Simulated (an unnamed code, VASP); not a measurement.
# SiGe in two plane-wave programs

Aim: how closely do two programs agree when they are given the same cell, functional and k mesh? The cell is generated by rule, not measured, and may not be a known phase. The cell is taken from a series of runs on this material, whose earlier steps may have relaxed, scaled, displaced or heated it; both programs get it as it stands.

Calculated with the unnamed code; plane waves, with VASP 6.6.1 beside it; r2SCAN.

The structure was built from a prototype and need not be the compound's stable phase.

### 1. Starting point

The structure is orthorhombic, space group Pnma (No. 62). The conventional cell has a = 5.416 Å, b = 4.217 Å, c = 7.305 Å, α = 90.00°, β = 90.00°, γ = 90.00°. Nearest to Ge lie 5 Si at 2.43 to 2.77 Å. Si has 5 Ge at 2.43 to 2.77 Å nearest. Farther neighbours are not listed.

Structure file:

```xyz
8
Lattice="-4.2174 0.0000 0.0000 0.0000 0.0000 -5.4161 0.0000 -7.3048 0.0000" Properties=species:S:1:pos:R:3 pbc="T T T"
Ge   -2.1087   -1.2175   -4.0392
Ge    0.0000   -4.8699   -4.0850
Ge    0.0000   -2.4349   -1.3770
Ge   -2.1087   -6.0873   -1.3311
Si    0.0000   -2.4349   -4.0221
Si   -2.1087   -6.0873   -4.1021
Si   -2.1087   -1.2175   -1.3940
Si    0.0000   -4.8699   -1.3140
```

### 2. VASP: single point, r2SCAN

A single point takes one fixed geometry, so differences don't come from the geometry; what else differs is listed under the comparison.

Lines of VASP's logs that name or quote its potential files are left out.

The input, INCAR:

```
SYSTEM = SiGe
PREC = Accurate
ENCUT = 550
EDIFF = 1E-06
NELM = 120
ISMEAR = 1
SIGMA = 0.2
LREAL = .FALSE.
ALGO = Normal
METAGGA = R2SCAN
LASPH = .TRUE.
NBANDS = 44
LORBIT = 11
LWAVE = .FALSE.
LCHARG = .FALSE.
ISIF = 2
GGA_COMPAT = .FALSE.
LMIXTAU = .TRUE.
KPAR = 2
```

The input, POSCAR:

```
SiGe
1.0
   -4.2174392190      0.0000030808      0.0000000000
    0.0000000000      0.0000000000     -5.4161343387
   -0.0000053361     -7.3048190051      0.0000000000
Ge Si
4 4
Direct
    0.5000000000      0.7457688252      0.1666666667
    0.0000000000      0.7542311748      0.6666666667
    0.0000000000      0.2542311748      0.3333333333
    0.5000000000      0.2457688252      0.8333333333
    0.0000000000      0.7426146588      0.3333333333
    0.5000000000      0.7573853412      0.8333333333
    0.5000000000      0.2573853412      0.1666666667
    0.0000000000      0.2426146588      0.6666666667
```

The input, KPOINTS:

```
Automatic mesh
0
Gamma
8 8 6
0 0 0
```

Potentials, in the order of the species: Ge_d and Si (PBE family, release 64).

Started as:

```bash
mpirun -np 2 vasp_std
```

Numbers of over 12 decimals in the logs are rounded to 6 here.

Log:

```text
[banner, memory and clock lines left out]
running    2 mpi-ranks, on    1 nodes
 distrk:  each k-point on    1 cores,    2 groups
 distr:  one band on    1 cores,    1 groups

 POSCAR found type information on POSCAR GeSi
 POSCAR found :  2 types and       8 ions
|                                                                             |
|               ----> ADVICE to this user running VASP <----                  |
|                                                                             |
|     You enforced a specific xc type in the INCAR file but a different       |
|     [... a line on the potential file left out ...]
|     I HOPE YOU KNOW WHAT YOU ARE DOING!                                     |
|                                                                             |

 LDA part: xc-table for (None), standard interpolation
 POSCAR, INCAR and KPOINTS ok, starting setup
 FFT: planning ... GRIDC
 FFT: planning ... GRID_SOFT
 FFT: planning ... GRID
 WAVECAR not read
 entering main loop
       N       E                     dE             d eps       ncg     rms          rms(c)
DAV:   1     0.712645553245E+03    0.71265E+03   -0.35799E+04 10628   0.378E+03
DAV:   2     0.476412298713E+02   -0.66500E+03   -0.64702E+03  8800   0.983E+02
DAV:   3    -0.854439971318E+02   -0.13309E+03   -0.13008E+03  9860   0.227E+02
DAV:   4    -0.946039324337E+02   -0.91599E+01   -0.90218E+01 10588   0.652E+01
DAV:   5    -0.948428619424E+02   -0.23893E+00   -0.23811E+00 10208   0.116E+01    0.811E+00
DAV:   6    -0.910893314443E+02    0.37535E+01   -0.79808E-01  9696   0.102E+01    0.496E+00
DAV:   7    -0.828779094079E+02    0.82114E+01   -0.20428E+00  9440   0.814E+00    0.113E+00
DAV:   8    -0.856989719074E+02   -0.28211E+01   -0.82576E-01  9152   0.518E+00    0.567E-01
DAV:   9    -0.862541600510E+02   -0.55519E+00   -0.13795E-01  9748   0.169E+00    0.313E-01
DAV:  10    -0.868448042078E+02   -0.59064E+00   -0.57415E-01  8996   0.344E+00    0.347E-01
DAV:  11    -0.868629573334E+02   -0.18153E-01   -0.43946E-02  9256   0.117E+00    0.265E-01
DAV:  12    -0.868436759404E+02    0.19281E-01   -0.20935E-02  9368   0.700E-01    0.138E-01
DAV:  13    -0.868650421171E+02   -0.21366E-01   -0.21443E-02  9024   0.740E-01    0.765E-02
DAV:  14    -0.868674598523E+02   -0.24177E-02   -0.17199E-03  9168   0.244E-01    0.593E-02
DAV:  15    -0.868674556671E+02    0.41851E-05   -0.13526E-04 11248   0.549E-02    0.439E-02
DAV:  16    -0.868679022222E+02   -0.44656E-03   -0.65341E-04  9192   0.118E-01    0.156E-02
DAV:  17    -0.868683796318E+02   -0.47741E-03   -0.36478E-04  9084   0.911E-02    0.124E-02
DAV:  18    -0.868683671345E+02    0.12497E-04   -0.40376E-05  9480   0.480E-02    0.716E-03
DAV:  19    -0.868683808876E+02   -0.13753E-04   -0.22025E-05  7548   0.357E-02    0.373E-03
DAV:  20    -0.868683896341E+02   -0.87465E-05   -0.54062E-06  7820   0.162E-02    0.208E-03
DAV:  21    -0.868683916654E+02   -0.20314E-05   -0.18131E-06  6252   0.982E-03    0.106E-03
DAV:  22    -0.868683908654E+02    0.80006E-06   -0.26415E-07  4868   0.382E-03
   1 F= -.86868391E+02 E0= -.86867231E+02  d E =-.347995E-02
```

Parts of OUTCAR (step 2):

```text
ion  position               nearest neighbor table
   1  0.500  0.746  0.167-   5 2.43   5 2.43   6 2.44   7 2.65   7 2.77
   2  0.000  0.754  0.667-   6 2.43   6 2.43   5 2.44   8 2.65   8 2.77
   3  0.000  0.254  0.333-   7 2.43   7 2.43   8 2.44   5 2.65   5 2.77
   4  0.500  0.246  0.833-   8 2.43   8 2.43   7 2.44   6 2.65   6 2.77
   5  0.000  0.743  0.333-   1 2.43   1 2.43   2 2.44   3 2.65   3 2.77
   6  0.500  0.757  0.833-   2 2.43   2 2.43   1 2.44   4 2.65   4 2.77
   7  0.500  0.257  0.167-   3 2.43   3 2.43   4 2.44   1 2.65   1 2.77
   8  0.000  0.243  0.667-   4 2.43   4 2.43   3 2.44   2 2.65   2 2.77

  LATTYP: Found a simple orthorhombic cell.
 ALAT       =     4.2174392190
 B/A-ratio  =     1.2842234487
 C/A-ratio  =     1.7320508076

 Subroutine GETGRP returns: Found  8 space group operations
 (whereof  2 operations were pure point group operations)

The static configuration has the point symmetry C_1h.
 The point group associated with its full space group is D_2h.

 Found    100 irreducible k-points:

   k-points           NKPTS =    100   k-points in BZ     NKDIM =    100   number of bands    NBANDS=     44

   dimension x,y,z NGX =    32 NGY =   42 NGZ =   56
   dimension x,y,z NGXF=    64 NGYF=   84 NGZF=  112

   ENCUT  =  550.0 eV  40.42 Ry    6.36 a.u.   8.06 10.36 13.97*2*pi/ulx,y,z

   NELECT =      72.0000    total number of electrons

 k-points in reciprocal lattice and weights: Automatic mesh
   0.00000000  0.00000000  0.00000000       0.003
   0.12500000  0.00000000  0.00000000       0.005
   0.25000000  0.00000000  0.00000000       0.005
   0.37500000  0.00000000  0.00000000       0.005
   0.50000000  0.00000000  0.00000000       0.003
   0.00000000  0.12500000  0.00000000       0.005
   0.12500000  0.12500000  0.00000000       0.010
   0.25000000  0.12500000  0.00000000       0.010
   0.37500000  0.12500000  0.00000000       0.010
[...]
0.37500000  0.50000000  0.50000000       0.005
   0.50000000  0.50000000  0.50000000       0.003

 average (electrostatic) potential at core
       1 -78.5597       2 -78.5597       3 -78.5597       4 -78.5597       5 -87.1847
       6 -87.1847       7 -87.1847       8 -87.1847

 E-fermi :   5.4548

 k-point     1 :       0.0000    0.0000    0.0000
  band No.  band energies     occupation
    ...
     33       2.9473      2.00000
     34       4.1150      2.00000
     35       4.1944      2.00000
     36       5.2807      2.01196
     37       5.2837      2.00582
     38       6.4999     -0.00000
     39       7.0735     -0.00000
     40       7.0823     -0.00000
     41       7.3610     -0.00000
     42       8.3172     -0.00000
    ...

 k-point     2 :       0.1250    0.0000    0.0000
  band No.  band energies     occupation
    ...
     33       3.6422      2.00000
     34       3.8481      2.00000
     35       4.2531      2.00000
     36       5.0931      2.02819
     37       5.2292      2.06766
     38       6.0885     -0.00007
     39       6.9884     -0.00000
     40       7.5625     -0.00000
     41       8.2620     -0.00000
     42       9.1897     -0.00000
    ...

 k-point     3 :       0.2500    0.0000    0.0000
  band No.  band energies     occupation
    ...
     33       2.7398      2.00000
     34       3.0238      2.00000
     35       4.5732      2.00000
     36       5.0113      2.00744
     37       5.1125      2.03610
     38       7.0146     -0.00000
     39       7.2597     -0.00000
     40       8.6247     -0.00000
     41       9.0615     -0.00000
     42       9.2519     -0.00000
    ...

  Total        0.0403627      0.2048135      0.2366706      0.0000001      0.0000000     -0.0000000
  in kB        0.3875634      1.9666249      2.2725174      0.0000012      0.0000000     -0.0000000
  external PRESSURE =       1.5422352 kB  Pullay stress =       0.0000000 kB

  energy-cutoff  :      550.00
  volume of cell :      166.86
      direct lattice vectors                 reciprocal lattice vectors
    -4.217439219  0.000003081  0.000000000    -0.237110708  0.000000173  0.000000000
     0.000000000  0.000000000 -5.416134339     0.000000000  0.000000000 -0.184633530
    -0.000005336 -7.304819005  0.000000000    -0.000000100 -0.136895931  0.000000000

 POSITION                                       TOTAL-FORCE (eV/Angst)
 -----------------------------------------------------------------------------------
     -2.10872     -1.21747     -4.03918         0.000000      0.005795      0.067120
     -0.00000     -4.86988     -4.08502         0.000000      0.005795     -0.067120
     -0.00000     -2.43494     -1.37695        -0.000000     -0.005795     -0.067120
     -2.10872     -6.08735     -1.33112        -0.000000     -0.005795      0.067120
     -0.00000     -2.43494     -4.02210        -0.000000     -0.008705      0.040219
     -2.10872     -6.08735     -4.10210        -0.000000     -0.008705     -0.040219
     -2.10872     -1.21747     -1.39403         0.000000      0.008705     -0.040219
     -0.00000     -4.86988     -1.31403         0.000000      0.008705      0.040219
 -----------------------------------------------------------------------------------
    total drift:                               -0.000000      0.000000     -0.000000

  FREE ENERGIE OF THE ION-ELECTRON SYSTEM (eV)
  ---------------------------------------------------
  free  energy   TOTEN  =       -86.8683908654 eV

  energy  without entropy=      -86.8649109180  energy(sigma->0) =      -86.86723088

 total charge
# of ion       s       p       d       tot
------------------------------------------
    1        1.139   1.228  10.035  12.402
    2        1.139   1.228  10.035  12.402
    3        1.139   1.228  10.035  12.402
    4        1.139   1.228  10.035  12.402
    5        0.802   0.816   0.000   1.618
    6        0.802   0.816   0.000   1.618
    7        0.802   0.816   0.000   1.618
    8        0.802   0.816   0.000   1.618
--------------------------------------------------
tot          7.765   8.175  40.138  56.079

[... 3 further parts left out ...]
```

The run ends at a pressure of 0.15 GPa, with forces up to 0.067 eV/Å.

### 3. The unnamed code: single point, r2SCAN

The unnamed code runs on its default PAW (the set named soft_2) files.

The same cell, functional, mesh and smearing now go to the unnamed code, which takes its cutoff from its data sets.

The input, input.yaml:

```yaml
crystal:
  lattice:
    - [-4.217439219, 3.0808e-06, 0.0]
    - [0.0, 0.0, -5.4161343387]
    - [-5.3361e-06, -7.3048190051, 0.0]
  atoms:
    - { symbol: Ge, position: [0.5, 0.7457688252, 0.1666666667] }
    - { symbol: Ge, position: [0.0, 0.7542311748, 0.6666666667] }
    - { symbol: Ge, position: [0.0, 0.2542311748, 0.3333333333] }
    - { symbol: Ge, position: [0.5, 0.2457688252, 0.8333333333] }
    - { symbol: Si, position: [0.0, 0.7426146588, 0.3333333333] }
    - { symbol: Si, position: [0.5, 0.7573853412, 0.8333333333] }
    - { symbol: Si, position: [0.5, 0.2573853412, 0.1666666667] }
    - { symbol: Si, position: [0.0, 0.2426146588, 0.6666666667] }
kpoints:
  mp_grid: { grid: [8, 8, 6] }
hamiltonian:
  xc: r2scan
scf:
  occupations: { method: methfessel_paxton, width: 0.2 }
output:
  forces: true
  stress: true
  eigenvalues: true
```

Started as:

```bash
dft run input.yaml --threads 4 --pin off --max-ram 7168MiB --backend cpu --events-out ev --progress --plain --runs-dir out
```

Log:

```text
Engine: dft, aarch64-unknown-linux-gnu
Pseudopotentials: kind: paw
Pseudopotential: Ge, paw, valence charge 14, recommended cutoff 500 eV (meta_gga), Ge.paw
Pseudopotential: Si, paw, valence charge 4, recommended cutoff 500 eV (meta_gga), Si.paw
Functional definition: r2SCAN
  parameter k0 = 0.174
  parameter k1 = 0.065
  parameter a1 = 4.9479
  exchange = r2scan_x(k0 = k0, k1 = k1, a1 = a1)
  correlation = r2scan_c
Crystal: 8 atoms, lattice volume = 166.858 Å³
Basis set: ecut = 500 eV, 4255 PW (Γ), exchange–correlation on 128×160×216 points (64 copies of the dense FFT grid, shifted against one another)
Bands: 44, of which v1, the nominal top of the filled ones, is band 36 counted from 1 (35 counted from 0)
Symmetry: 8 space group operations
Space group: Pnma (ITA 62), of the structure as read, at distance tolerance 5.5e-5 Å
k-points: 100 of 384
Non-local potential: Ge, projectors of the file, l = 0: 2, l = 1: 2, l = 2: 3, l = 3: 1
Non-local potential: Si, projectors of the file, l = 0: 2, l = 1: 2, l = 2: 2
PAW form: soft (Blöchl's): semilocal exchange-correlation on the pseudo side does not see the compensation charge
PAW frozen core: Ge, regenerated for the run's functional (the file was generated under x = pbe(κ = 0.804, μ = 0.219515), c = pbe(β = 0.066725))
PAW frozen core: Si, regenerated for the run's functional (the file was generated under x = pbe(κ = 0.804, μ = 0.219515), c = pbe(β = 0.066725))
PAW one-centre angular grid: Ge, 590 points (default); XC on 160 Gauss nodes
PAW one-centre angular grid: Si, 302 points (default); XC on 160 Gauss nodes
Initial density: superposition of atomic densities (neutral atoms: chi_scale 0, normalization atom), corrected by the library's trained network
Initial wavefunctions: pseudopotential atomic-orbital guess
Functional: x = r2scan, c = r2scan; τ floored in thin density (d = 2e-4 eV/Å³)
SCF iter   1: F=—  HF=-19764.148628 eV  |F-HF|=—  |Δ(HF+E_count)|=         —  Δρ=7.01e-3  dr2=8.18e-2  dr2_τ=1.94e-2  ethr=1.77e-3  ⟨swp⟩=7.4  Hψ=18099  notcnv=0
preconditioner: auto → LDOS  [metal: Δε(μ)=0.017 eV  Ē_g=8.131 eV  σ=0.200 eV  W_gap=0.07  n_scr=38 (ndim 8)  ℏωp=16.3 eV  f_vac=0.023  D(μ)=3.72/eV (n_scr^D=20)  β→1.0]
SCF iter   2: F=—  HF=-19764.211109 eV  |F-HF|=—  |Δ(HF+E_count)|=   6.25e-2  S|Δr|=    0.00e0  Δρ=4.53e-3  dr2=2.19e-2  dr2_τ=1.96e-4  ethr=1.14e-4  ⟨swp⟩=2.0  Hψ=9426  notcnv=0  defer=174
SCF iter   3: F=—  HF=-19764.183448 eV  |F-HF|=—  |Δ(HF+E_count)|=   2.77e-2  S|Δr|=    0.00e0  Δρ=9.60e-4  dr2=1.20e-3  dr2_τ=2.42e-5  ethr=3.04e-5  ⟨swp⟩=2.0  Hψ=7850  notcnv=0  defer=174
SCF iter   4: F=—  HF=-19764.183064 eV  |F-HF|=—  |Δ(HF+E_count)|=   3.84e-4  S|Δr|=    0.00e0  Δρ=2.14e-4  dr2=7.75e-5  dr2_τ=6.18e-7  ethr=1.67e-6  ⟨swp⟩=2.0  Hψ=7844  notcnv=0  defer=174
SCF iter   5: F=—  HF=-19764.183122 eV  |F-HF|=—  |Δ(HF+E_count)|=   5.78e-5  S|Δr|=    0.00e0  Δρ=4.55e-5  dr2=5.54e-6  dr2_τ=7.54e-8  ethr=1.08e-7  ⟨swp⟩=2.0  Hψ=7854  notcnv=0  defer=170
SCF iter   6: F=—  HF=-19764.183122 eV  |F-HF|=—  |Δ(HF+E_count)|=   3.49e-7  S|Δr|=    0.00e0  Δρ=1.20e-5  dr2=3.89e-7  dr2_τ=7.27e-9  ethr=7.70e-9  ⟨swp⟩=3.0  Hψ=8725  notcnv=0  defer=170
SCF iter   7: F=-19764.183122 eV  HF=-19764.183122 eV  |F-HF|=8.48e-9  |Δ(HF+E_count)|=   5.87e-8  S|Δr|=    0.00e0  Δρ=2.34e-6  dr2=8.81e-9  dr2_τ=1.24e-10  ethr=1.39e-10  ⟨swp⟩=9.7  Hψ=17856  notcnv=0
SCF 1 converged in 7 iterations: F = -19764.183122 eV  dr2 = 8.81e-9
  greatest PAW one-centre occupation: 0.998 electrons in one spin orbital (limit 2), on the Ge atom at site 3 (counted from 0), in its partial waves of l = 2
SCF converged after 7 iterations
Stability not checked: this state was not tested for a lower state beside it, because cold or Methfessel-Paxton smearing, or corrected tetrahedra, fill the levels in a way that the test cannot read (fill_not_monotonic; see scf.lower_state_search)
Free energy (F): -19764.183122 eV
Harris-Foulkes:  -19764.183122 eV  (|F-HF|=8.48e-9)
Internal energy: -19764.179609 eV  (E = F + TS)
E sigma→0 (E₀):  -19764.182244 eV
Entropy (-TS):   -0.003513 eV (-0.439 meV/atom)
Fermi energy:    7.600105 eV
--- Per-component energies (eV) ---
  E_band       = -630.235507
  E_kinetic    = 601.882080
  E_local      = -10537.932496  (includes V_loc(G=0)·N_el)
  E_nonlocal   = 1776.127612
  E_hartree    = 4639.978604
  E_xc         = -481.164798
  E_vxc        = -469.937172  (∫ρ·V_xc dr)
  E_paw        = -10209.203659  (= ΣΔE_a)
  E_vpaw       = -1304.008838  (= ΣTr[D̂ρ^β])
  E_aug_tail   = 0.000083  (compensation charges beyond the density's cutoff)
  E_vtau       = 23.677797  (kinetic-family band-sum trace: ∫τ·v_τ [+ j·A + Jᵃ·Aᵃ] dr)
  E_ewald      = -5549.218240
  E_core_change = -4.648795  (= ΣΔE_core)
  E_smearing   = -0.003513  (= −TS)
  E_closure    = -0.000000  (closes the sum)
  Σ components = -19764.183122   (vs F -19764.183122, Δ=0.00e0)
--- Forces (eV/Å), atoms counted from 1 ---
  atom   1  Ge     0.00000000     0.00495379     0.06220151
  atom   2  Ge     0.00000000     0.00495379    -0.06220151
  atom   3  Ge    -0.00000000    -0.00495379    -0.06220151
  atom   4  Ge    -0.00000000    -0.00495379     0.06220151
  atom   5  Si    -0.00000001    -0.00849917     0.04065329
  atom   6  Si    -0.00000001    -0.00849917    -0.04065329
  atom   7  Si     0.00000001     0.00849917    -0.04065329
  atom   8  Si     0.00000001     0.00849917     0.04065329
  max |Σ_I F_I| component: 1.39e-17 eV/Å
--- Stress (GPa, compression-positive) ---
        0.029359       0.000000       0.000000
        0.000000       0.183106       0.000000
        0.000000       0.000000       0.291021
  P = ⅓ Tr σ = 0.1678 GPa (1.678 kbar)
--- Band table (eV; the first three rows and the last of 100) ---
  k-point 0: bands = [... 32 lower, 5.0924, 6.2579, 6.3385, 7.4228, 7.4259, 8.6506, 9.2149, 9.2237, ... 4 higher]
  k-point 1: bands = [... 32 lower, 5.7325, 6.3164, 6.3936, 6.7334, 7.3138, 8.3923, 9.1667, 9.4973, ... 4 higher]
  k-point 2: bands = [... 32 lower, 6.0173, 6.4857, 6.5330, 6.5481, 7.0493, 7.7501, 9.3633, 10.2388, ... 4 higher]
  k-point 99: bands = [... 32 lower, 7.3386, 7.3386, 7.3386, 7.3386, 8.3790, 8.3790, 8.3790, 8.3790, ... 4 higher]
```

Wall time 17 s (4 threads of Arm Neoverse V2, shared host); peak memory 1.2 GiB.

Reading the cycles: dr2 is the Hartree energy of the density residual (eV), the measure of convergence; HF is the Harris–Foulkes estimate of the energy, which meets the free energy F at convergence.

The run ends at a pressure of 0.17 GPa, with forces up to 0.062 eV/Å.

### 4. Differences

Known differences besides the potentials themselves: VASP keeps PBE cores, the unnamed code makes them for the functional; the cutoff is 500 eV in the unnamed code and 550 eV in VASP. Total energies have different zeros and are not compared.

Compared:

```tsv
quantity	unnamed code	VASP	difference
pressure (GPa)	0.17	0.15	+0.01
```

Forces (eV/Å; atoms numbered as in POSCAR):

```tsv
atom	unnamed code x, y, z	VASP x, y, z
Ge1	0.000, 0.005, 0.062	0.000, 0.006, 0.067
Ge2	0.000, 0.005, -0.062	0.000, 0.006, -0.067
Ge3	0.000, -0.005, -0.062	0.000, -0.006, -0.067
Ge4	0.000, -0.005, 0.062	0.000, -0.006, 0.067
Si5	0.000, -0.008, 0.041	0.000, -0.009, 0.040
Si6	0.000, -0.008, -0.041	0.000, -0.009, -0.040
Si7	0.000, 0.008, -0.041	0.000, 0.009, -0.040
Si8	0.000, 0.008, 0.041	0.000, 0.009, 0.040
```

The forces differ by 2.1 meV/Å r.m.s., which is 6.4 % of the r.m.s. force of 0.032 eV/Å (both taken over all components).

### 5. What came out

```json
{
 "r.m.s. force difference (single point, r2SCAN)": "2.1 meV/Å"
}
```

In words: The r.m.s. force difference is 2.1 meV/Å (single point, r2SCAN), within the 12 meV/Å picked in this series as the mark of a large difference. Such differences can come from data sets, numerical settings and the points named under the comparisons, not from the functional's error against experiment.

[Lines on the potential files, build, host, timing and source positions are cut from VASP's logs without a mark.]

[Logs are printed without paths, hosts, clocks, repeated set-up lines and the standing remarks that a program may print on its own settings, such as how far it seeks lower states.]

[Hosts, paths, dates, database ids (printed as entryN), source tags and the programs' standing remarks are cut or masked in the printed files.]

[VASP runs that did not converge can be left out without a line of their own.]
